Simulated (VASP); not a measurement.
These are PBE GGA, VASP's PBE PAW potentials (set 64) (plane waves; VASP 6.6.1) run settings and counts.

The input files of a VASP run:

**INCAR**
```
# general
SYSTEM  = Sn
PREC    = Accurate
ENCUT   = 400
LREAL   = .FALSE.
LASPH   = .TRUE.

# electronic loop
EDIFF   = 1E-6
NELM    = 100
ALGO    = Normal
LMAXMIX = 4

# smearing
ISMEAR  = 0
SIGMA   = 0.05

# functional
GGA     = PE

# ions
ISIF    = 2

# output
LWAVE   = .FALSE.
LCHARG  = .FALSE.
```

**POSCAR**
```
Sn
1
    0.0000000000     3.2445000000     3.2445000000
    3.2445000000     0.0000000000     3.2445000000
    3.2445000000     3.2445000000     0.0000000000
Sn
2
Direct
  0.0000000000   0.0000000000   0.0000000000
  0.2500000000   0.2500000000   0.2500000000
```

KPOINTS:
```
kpoints
0
G
 5 5 5
```

POTCAR, in this order: Sn_d (PBE.64 set). Program: vasp_std.

### Question
What will the output report for the number of irreducible k-points (NKPTS), number of bands (NBANDS), largest plane-wave count, number of space-group operations, FFT grid (NGX, NGY, NGZ)?

### Answer

```json
{
  "number of irreducible k-points (NKPTS)": "10",
  "number of bands (NBANDS)": "18",
  "largest_plane_wave_count": "1252",
  "number_of_space_group_operations": "48",
  "FFT grid (NGX, NGY, NGZ)": "30 × 30 × 30"
}
```

The compound is Sn in the diamond structure, grey tin, stable below 13 °C. The cell was not relaxed at this level. The k-mesh is coarse (spacing up to 0.34 per Å, 2π included), so energies from this run may not be converged in it; the counts above don't depend on that convergence. VASP can round the number of bands up from 18 when bands are shared among parallel processes.
